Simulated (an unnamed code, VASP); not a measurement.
# Cross-check of SrZrSeO2 between VASP and the unnamed code

One calculation is typed for both programs; each brings its own data sets. How far apart do they land? The cell is generated by rule, not measured, and may not be a known phase. The cell is taken from a series of runs on this material, whose earlier steps may have relaxed, scaled, displaced or heated it; both programs get it as it stands.

Calculated with the unnamed code; plane waves, with VASP 6.6.1 beside it; PBEsol.

The structure was built from a prototype and need not be the compound's stable phase.

### Step 1. The structure

Symmetry: P-4m2, No. 115, tetragonal system. Conventional cell: a = 3.758 Å, b = 3.758 Å, c = 6.326 Å, α = 90.00°, β = 90.00°, γ = 90.00°. Sr has 4 O at 2.38 Å and 2 Se at 3.16 Å nearest. Zr has 4 O at 2.53 Å and 4 Se at 2.66 Å nearest. O has 2 Sr at 2.38 Å and 2 Zr at 2.53 Å nearest. Nearest to Se lie 4 O at 2.53 Å and 4 Zr at 2.66 Å and 2 Sr at 3.16 Å. Farther neighbours and most contacts between anions are not listed.

Structure file:

```cif
data_structure
_symmetry_space_group_name_H-M 'P-4m2'
_symmetry_Int_Tables_number 115
_cell_length_a 3.7583
_cell_length_b 3.7583
_cell_length_c 6.3257
_cell_angle_alpha 90.000
_cell_angle_beta 90.000
_cell_angle_gamma 90.000
_cell_volume 89.35
loop_
_atom_site_label
_atom_site_type_symbol
_atom_site_symmetry_multiplicity
_atom_site_Wyckoff_symbol
_atom_site_fract_x
_atom_site_fract_y
_atom_site_fract_z
_atom_site_occupancy
Sr1 Sr 1 a 0.00000 0.00000 0.00000 1
Zr1 Zr 1 c 0.50000 0.50000 0.50000 1
O1 O 2 g 0.50000 0.00000 0.76829 1
Se1 Se 1 d 0.00000 0.00000 0.50000 1
```

### Step 2. VASP: zone-centre phonons, PBEsol

Second derivatives magnify differences that forces hide, and they need a tight electronic threshold.

Lines of VASP's logs that name or quote its potential files are left out.

INCAR

```
SYSTEM = SrZrSeO2
PREC = Accurate
ENCUT = 600
EDIFF = 1E-08
NELM = 120
ISMEAR = 1
SIGMA = 0.2
LREAL = .FALSE.
ALGO = Normal
GGA = PS
NBANDS = 26
LASPH = .TRUE.
LORBIT = 11
LWAVE = .FALSE.
LCHARG = .FALSE.
ISIF = 2
IBRION = 8
GGA_COMPAT = .FALSE.
KPAR = 2
```

POSCAR

```
SrZrSeO2
1.0
    3.7582740150      0.0000000000      0.0000000000
    0.0000000000      3.7582740150      0.0000000000
    0.0000000000      0.0000000000      6.3256582933
Sr Zr O Se
1 1 2 1
Direct
    0.0000000000      0.0000000000      0.0000000000
    0.5000000000      0.5000000000      0.5000000000
    0.5000000000      0.0000000000      0.7682873994
    0.0000000000      0.5000000000      0.2317126006
    0.0000000000      0.0000000000      0.5000000000
```

KPOINTS

```
Automatic mesh
0
Gamma
10 10 6
0 0 0
```

PAW data sets: Sr_sv, Zr_sv, O and Se (PBE family, release 64).

On the command line:

```bash
$ mpirun -np 2 vasp_std
```

Numbers of over 12 decimals in the logs are rounded to 6 here.

What it wrote:

```text
[banner, memory and clock lines left out]
running    2 mpi-ranks, on    1 nodes
 distrk:  each k-point on    1 cores,    2 groups
 distr:  one band on    1 cores,    1 groups

 POSCAR found type information on POSCAR SrZrO Se
 POSCAR found :  4 types and       5 ions
|                                                                             |
|               ----> ADVICE to this user running VASP <----                  |
|                                                                             |
|     You enforced a specific xc type in the INCAR file but a different       |
|     [... a line on the potential file left out ...]
|     I HOPE YOU KNOW WHAT YOU ARE DOING!                                     |
|                                                                             |

 LDA part: xc-table for (Slater+PW92), standard interpolation
 POSCAR, INCAR and KPOINTS ok, starting setup
 FFT: planning ... GRIDC
 FFT: planning ... GRID_SOFT
 FFT: planning ... GRID
 WAVECAR not read
 entering main loop
       N       E                     dE             d eps       ncg     rms          rms(c)
DAV:   1     0.323548165832E+03    0.32355E+03   -0.23100E+04  4368   0.166E+03
DAV:   2    -0.152444608511E+02   -0.33879E+03   -0.33134E+03  5264   0.373E+02
DAV:   3    -0.406695533450E+02   -0.25425E+02   -0.25308E+02  6880   0.928E+01
DAV:   4    -0.416545730986E+02   -0.98502E+00   -0.98371E+00  6402   0.151E+01
DAV:   5    -0.416925625939E+02   -0.37989E-01   -0.37988E-01  6406   0.197E+00    0.281E+01
DAV:   6    -0.344172660168E+02    0.72753E+01   -0.44688E+01  5322   0.379E+01    0.221E+01
DAV:   7    -0.339375541806E+02    0.47971E+00   -0.79200E+00  5026   0.151E+01    0.113E+01
DAV:   8    -0.339780050565E+02   -0.40451E-01   -0.31699E+00  5874   0.813E+00    0.309E+00
DAV:   9    -0.338014959646E+02    0.17651E+00   -0.77834E-01  5382   0.362E+00    0.106E+00
DAV:  10    -0.337981188075E+02    0.33772E-02   -0.59690E-02  5982   0.132E+00    0.238E-01
DAV:  11    -0.337976806719E+02    0.43814E-03   -0.66902E-03  6582   0.474E-01    0.119E-01
DAV:  12    -0.337979461016E+02   -0.26543E-03   -0.12532E-03  5352   0.176E-01    0.571E-02
DAV:  13    -0.337979937420E+02   -0.47640E-04   -0.43531E-04  5194   0.957E-02    0.121E-02
DAV:  14    -0.337979975650E+02   -0.38229E-05   -0.18722E-05  6426   0.225E-02    0.865E-03
DAV:  15    -0.337979982612E+02   -0.69624E-06   -0.14916E-05  5538   0.172E-02    0.530E-03
DAV:  16    -0.337979980407E+02    0.22045E-06   -0.17719E-06  5940   0.752E-03    0.117E-03
DAV:  17    -0.337979980138E+02    0.26939E-07   -0.81368E-08  5242   0.169E-03    0.578E-04
DAV:  18    -0.337979979963E+02    0.17507E-07   -0.10507E-08  3334   0.620E-04    0.393E-04
DAV:  19    -0.337979979941E+02    0.21773E-08   -0.16697E-08  3542   0.614E-04
   1 F= -.33797998E+02 E0= -.33798276E+02  d E =0.834406E-03
 Linear response reoptimize wavefunctions to high precision
DAV:   1    -0.337979979974E+02   -0.33197E-08   -0.18454E-09  2610   0.239E-04
DAV:   2    -0.337979979975E+02   -0.79126E-10   -0.45206E-10  2450   0.109E-04
 Linear response DOF=           9
 Linear response progress:
  Degree of freedom:   1/  9
       N       E                     dE             d eps       ncg     rms          rms(c)
RMM:   1    -0.287542454892E+00   -0.28754E+00    0.48181E-01 16844   0.287E+00
RMM:   2    -0.287765538942E+00   -0.22308E-03   -0.49061E-02 18093   0.740E-01    0.451E-01
RMM:   3    -0.288985105051E+00   -0.12196E-02   -0.64030E-03 21784   0.266E-01    0.302E-01
RMM:   4    -0.289260259314E+00   -0.27515E-03   -0.11736E-03 22249   0.131E-01    0.320E-02
RMM:   5    -0.289429382523E+00   -0.16912E-03   -0.25532E-04 23862   0.512E-02    0.221E-02
RMM:   6    -0.289486474597E+00   -0.57092E-04   -0.60639E-05 25057   0.243E-02    0.867E-03
RMM:   7    -0.289445202523E+00    0.41272E-04   -0.16473E-05 24101   0.134E-02    0.450E-03
RMM:   8    -0.289433581878E+00    0.11621E-04   -0.29197E-05 24853   0.798E-03    0.140E-03
RMM:   9    -0.289430828596E+00    0.27533E-05   -0.25953E-05 25794   0.501E-03    0.122E-03
RMM:  10    -0.289422653605E+00    0.81750E-05   -0.65393E-06 25294   0.352E-03    0.408E-04
RMM:  11    -0.289422496850E+00    0.15675E-06   -0.45746E-06 25375   0.238E-03    0.127E-04
RMM:  12    -0.289423379572E+00   -0.88272E-06    0.10095E-06 26155   0.172E-03    0.304E-04
RMM:  13    -0.289423791712E+00   -0.41214E-06   -0.73983E-07 26704   0.116E-03    0.450E-04
RMM:  14    -0.289424059706E+00   -0.26799E-06    0.51384E-08 25097   0.866E-04    0.486E-04
RMM:  15    -0.289424049386E+00    0.10321E-07   -0.42662E-07 26129   0.607E-04    0.539E-04
RMM:  16    -0.289424053571E+00   -0.41850E-08    0.21725E-07 25755   0.454E-04    0.565E-04
RMM:  17    -0.289423592750E+00    0.46082E-06   -0.63203E-07 22905   0.368E-04    0.522E-04
 first order change of Fermi-energy   0.48802E-04
[...]
RMM:   5    -0.369539047664E+00    0.24299E-04   -0.18411E-04 23120   0.350E-02    0.123E-02
RMM:   6    -0.369522693166E+00    0.16354E-04   -0.25126E-05 23654   0.142E-02    0.760E-03
RMM:   7    -0.369505284465E+00    0.17409E-04   -0.73174E-06 23365   0.775E-03    0.162E-03
RMM:   8    -0.369510085564E+00   -0.48011E-05   -0.27513E-06 24300   0.424E-03    0.917E-04
RMM:   9    -0.369512296735E+00   -0.22112E-05    0.12850E-06 25135   0.254E-03    0.812E-04
[...]
Linear response progress:
  Degree of freedom:   7/  9
       N       E                     dE             d eps       ncg     rms          rms(c)
RMM:   1    -0.387396926409E+00   -0.38740E+00    0.20870E-01 14311   0.290E+00
RMM:   2    -0.373462374968E+00    0.13935E-01   -0.21999E-02 12750   0.601E-01    0.513E-01
RMM:   3    -0.374446960820E+00   -0.98459E-03   -0.48393E-03 13975   0.244E-01    0.312E-01
RMM:   4    -0.374926925898E+00   -0.47997E-03   -0.19683E-03 13305   0.194E-01    0.140E-01
RMM:   5    -0.375370094735E+00   -0.44317E-03   -0.47593E-04 14822   0.896E-02    0.467E-02
RMM:   6    -0.375357545137E+00    0.12550E-04   -0.12969E-04 16852   0.387E-02    0.270E-02
RMM:   7    -0.375375444377E+00   -0.17899E-04   -0.34832E-05 16604   0.239E-02    0.957E-03
RMM:   8    -0.375395476308E+00   -0.20032E-04   -0.13708E-05 17852   0.117E-02    0.373E-03
RMM:   9    -0.375388882307E+00    0.65940E-05   -0.51858E-06 18447   0.639E-03    0.239E-03
RMM:  10    -0.375389140850E+00   -0.25854E-06   -0.16325E-06 18295   0.398E-03    0.115E-03
RMM:  11    -0.375387454917E+00    0.16859E-05   -0.14218E-07 18459   0.252E-03    0.752E-04
RMM:  12    -0.375389386156E+00   -0.19312E-05   -0.30785E-07 19092   0.160E-03    0.337E-04
RMM:  13    -0.375389291979E+00    0.94177E-07   -0.94871E-07 19532   0.101E-03    0.217E-04
RMM:  14    -0.375389607197E+00   -0.31522E-06   -0.76703E-09 19006   0.680E-04    0.167E-04
RMM:  15    -0.375389446968E+00    0.16023E-06   -0.31642E-07 19098   0.464E-04    0.880E-05
RMM:  16    -0.375389467451E+00   -0.20482E-07    0.99810E-09 19386   0.320E-04    0.550E-05
RMM:  17    -0.375389473501E+00   -0.60500E-08   -0.15671E-07 19821   0.226E-04    0.459E-05
RMM:  18    -0.375389476796E+00   -0.32954E-08    0.36904E-08 19032   0.167E-04    0.329E-05
 first order change of Fermi-energy  -0.13994E+01
 force on displaced ion       3 direction 3 :   0.000   0.000  -8.211
 Linear response progress:
  Degree of freedom:   8/  9
       N       E                     dE             d eps       ncg     rms          rms(c)
RMM:   1    -0.901234900051E-01   -0.90123E-01   -0.26699E-02 23999   0.105E+00
RMM:   2    -0.836803777394E-01    0.64431E-02   -0.78400E-03 18363   0.298E-01    0.111E-01
RMM:   3    -0.841101336959E-01   -0.42976E-03   -0.15979E-03 20786   0.112E-01    0.642E-02
RMM:   4    -0.846779414150E-01   -0.56781E-03   -0.44181E-04 20208   0.719E-02    0.100E-02
RMM:   5    -0.846351660639E-01    0.42775E-04   -0.12651E-04 22427   0.316E-02    0.608E-03
RMM:   6    -0.846779395845E-01   -0.42774E-04   -0.29792E-05 23735   0.141E-02    0.298E-03
RMM:   7    -0.846900816481E-01   -0.12142E-04   -0.25150E-05 23918   0.707E-03    0.184E-03
RMM:   8    -0.846930355960E-01   -0.29539E-05   -0.35164E-05 23517   0.417E-03    0.537E-04
RMM:   9    -0.846951648216E-01   -0.21292E-05   -0.92270E-06 25030   0.238E-03    0.381E-04
RMM:  10    -0.846961750996E-01   -0.10103E-05   -0.12819E-05 25601   0.140E-03    0.216E-04
RMM:  11    -0.846985358651E-01   -0.23608E-05   -0.42419E-06 24045   0.953E-04    0.875E-05
RMM:  12    -0.846979765233E-01    0.55934E-06   -0.53406E-06 25133   0.606E-04    0.467E-05
RMM:  13    -0.846981337248E-01   -0.15720E-06   -0.20229E-06 25886   0.397E-04    0.328E-05
RMM:  14    -0.846982890576E-01   -0.15533E-06   -0.29538E-06 25291   0.274E-04    0.271E-05
[...]
RMM:  18    -0.846985006782E-01   -0.81388E-08   -0.66254E-07 24976   0.915E-05    0.434E-06
RMM:  19    -0.846985094416E-01   -0.87634E-08   -0.34359E-07 24242   0.778E-05    0.265E-06
RMM:  20    -0.846985148331E-01   -0.53915E-08   -0.32571E-07 23205   0.690E-05    0.397E-06
RMM:  21    -0.846984937547E-01    0.21078E-07   -0.18389E-07 22307   0.640E-05    0.753E-06
RMM:  22    -0.846985070000E-01   -0.13245E-07   -0.17967E-07 22027   0.597E-05    0.624E-06
RMM:  23    -0.846985251794E-01   -0.18179E-07   -0.96589E-08 21951   0.575E-05    0.361E-06
RMM:  24    -0.846985340787E-01   -0.88993E-08   -0.15032E-07 21687   0.551E-05    0.235E-06
RMM:  25    -0.846985396542E-01   -0.55755E-08   -0.54630E-08 19665   0.535E-05    0.232E-06
 first order change of Fermi-energy  -0.65081E-04
 force on displaced ion       5 direction 1 :  -9.428   0.000   0.004
 Linear response progress:
  Degree of freedom:   9/  9
       N       E                     dE             d eps       ncg     rms          rms(c)
RMM:   1    -0.101063145091E+00   -0.10106E+00   -0.17087E-02 18029   0.988E-01
RMM:   2    -0.952820972054E-01    0.57810E-02   -0.96426E-03 13673   0.293E-01    0.112E-01
RMM:   3    -0.955267047790E-01   -0.24461E-03   -0.20406E-03 15592   0.111E-01    0.828E-02
RMM:   4    -0.955951764412E-01   -0.68472E-04   -0.33032E-04 15145   0.619E-02    0.532E-02
RMM:   5    -0.958133037327E-01   -0.21813E-03   -0.94804E-05 16106   0.341E-02    0.712E-03
RMM:   6    -0.958104023005E-01    0.29014E-05   -0.23516E-05 17062   0.147E-02    0.305E-03
RMM:   7    -0.958157996243E-01   -0.53973E-05    0.15080E-05 18287   0.728E-03    0.135E-03
RMM:   8    -0.958183548903E-01   -0.25553E-05    0.30746E-05 18360   0.393E-03    0.725E-04
RMM:   9    -0.958206753512E-01   -0.23205E-05    0.98085E-06 18382   0.243E-03    0.214E-04
RMM:  10    -0.958215914457E-01   -0.91609E-06    0.12916E-05 19090   0.151E-03    0.182E-04
RMM:  11    -0.958220052748E-01   -0.41383E-06    0.46432E-06 19140   0.954E-04    0.584E-05
RMM:  12    -0.958223174404E-01   -0.31217E-06    0.50639E-06 19028   0.625E-04    0.465E-05
RMM:  13    -0.958224436032E-01   -0.12616E-06    0.19300E-06 19447   0.400E-04    0.239E-05
RMM:  14    -0.958225840529E-01   -0.14045E-06    0.19997E-06 19120   0.275E-04    0.750E-06
RMM:  15    -0.958226021172E-01   -0.18064E-07    0.84353E-07 19464   0.187E-04    0.123E-05
RMM:  16    -0.958226402233E-01   -0.38106E-07    0.72792E-07 18979   0.136E-04    0.603E-06
RMM:  17    -0.958226811178E-01   -0.40894E-07    0.37037E-07 18947   0.103E-04    0.764E-06
RMM:  18    -0.958226817615E-01   -0.64367E-09    0.40250E-07 18015   0.799E-05    0.493E-06
RMM:  19    -0.958227008408E-01   -0.19079E-07    0.47255E-08 18031   0.661E-05    0.572E-06
RMM:  20    -0.958227342125E-01   -0.33372E-07    0.20300E-07 18016   0.578E-05    0.401E-06
RMM:  21    -0.958227105088E-01    0.23704E-07    0.60731E-08 17433   0.511E-05    0.448E-06
RMM:  22    -0.958227148819E-01   -0.43730E-08    0.94888E-08 16729   0.461E-05    0.251E-06
 first order change of Fermi-energy   0.36107E-04
 force on displaced ion       5 direction 3 :   0.000   0.000  -6.097
 Linear response finished
```

(Continued in part 2 of 2.)

[Lines on the potential files, build, host, timing and source positions are cut from VASP's logs without a mark.]

[Logs are printed without paths, hosts, clocks, repeated set-up lines and the standing remarks that a program may print on its own settings, such as how far it seeks lower states.]

[Hosts, paths, dates, database ids (printed as entryN), source tags and the programs' standing remarks are cut or masked in the printed files.]

[VASP runs that did not converge can be left out without a line of their own.]
